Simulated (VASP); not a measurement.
A 71-atom supercell of AlN (wurtzite) holds Al vacancy in charge state +1. It is relaxed twice, once without spin polarisation (0 μB) and once with the total moment held at 2 μB. An open-shell state of zero total moment and the 4 μB state that the vacancy's four holes allow were not tried, so the lower of the two need not be the ground state. These are PBE GGA, VASP's PBE PAW potentials (set 64) (plane waves; VASP) values and carry that method's errors. Numerical set-up: PREC = Normal, LREAL = Auto, ISYM = 0, NELECT = 284.0, EDIFF = 1E-5, 400 eV cut-off, 1×1×1 Γ-centred mesh, Gaussian smearing of 0.050 eV, potentials Al N.

The cell is charged, with a uniform compensating background. The supercell is sampled at Γ alone, which is coarse: total energies, pressure and levels can be off, energies of defects by several tenths of an eV.

Q: Which of these two states lies lower, and by how much?

A: The state with 2 μB lies lower, by 0.59 eV.

The cell is a supercell with a defect, built from AlN (wurtzite).
